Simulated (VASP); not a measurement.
Calculation: PBE GGA, VASP's PBE PAW potentials (set 64) (plane waves; VASP).

A VASP calculation is set up with these files.

### INCAR
```
SYSTEM  =  MgO
PREC  =  Accurate; ENCUT  =  520; LREAL  =  .False.
LASPH  =  .True.
EDIFF  =  1E-8; NELM  =  100; ALGO  =  Normal
ISMEAR  =  0; SIGMA  =  0.01
GGA  =  PE
LWAVE  =  .False.; LCHARG  =  .False.
LEPSILON  =  .True.
```

File POSCAR:
```
MgO
1
    0.0000000000     2.1234462331     2.1234462331
    2.1234462331     0.0000000000     2.1234462331
    2.1234462331     2.1234462331     0.0000000000
Mg O
1 1
Direct
  0.0000000000   0.0000000000   0.0000000000
  0.5000000000   0.5000000000   0.5000000000
```

### KPOINTS
```
K-points
0
Gamma
11 11 11
```

POTCAR, in this order: Mg O (PBE.64 set). Program: vasp_std.

Output of the run:

File OUTCAR:
```


 HEAD OF MICROSCOPIC STATIC DIELECTRIC TENSOR (INDEPENDENT PARTICLE, excluding Hartree and local field effects)
 ------------------------------------------------------
           3.227339    -0.000000     0.000000
          -0.000000     3.227339    -0.000000
          -0.000000    -0.000000     3.227339
 ------------------------------------------------------

 MACROSCOPIC STATIC DIELECTRIC TENSOR (including local field effects in DFT)
 ------------------------------------------------------
           3.163716    -0.000000     0.000000
          -0.000000     3.163716     0.000000
           0.000000     0.000000     3.163716
 ------------------------------------------------------

 PIEZOELECTRIC TENSOR (including local field effects)  for field in x, y, z        (e  Angst)
          XX          YY          ZZ          XY          YZ          ZX
  --------------------------------------------------------------------------------
  x     0.00000     0.00000     0.00000     0.00000     0.00000     0.00000
  y     0.00000     0.00000     0.00000     0.00000     0.00000     0.00000
  z     0.00000     0.00000     0.00000     0.00000     0.00000     0.00000

 PIEZOELECTRIC TENSOR (including local field effects)  for field in x, y, z        (C/m^2)
          XX          YY          ZZ          XY          YZ          ZX
  --------------------------------------------------------------------------------
  x     0.00000     0.00000     0.00000     0.00000     0.00000     0.00000
  y     0.00000     0.00000     0.00000     0.00000     0.00000     0.00000
  z     0.00000     0.00000     0.00000     0.00000     0.00000     0.00000

 BORN EFFECTIVE CHARGES (including local field effects) (in |e|, cummulative output)
 ---------------------------------------------------------------------------------
 ion    1
    1     1.97943     0.00000     0.00000
    2     0.00000     1.97943     0.00000
    3     0.00000     0.00000     1.97943
 ion    2
    1    -1.97943     0.00000     0.00000
    2     0.00000    -1.97943     0.00000
    3    -0.00000    -0.00000    -1.97943
```
(Selected blocks of OUTCAR.)

The compound is MgO in the rock salt structure. It was relaxed first.
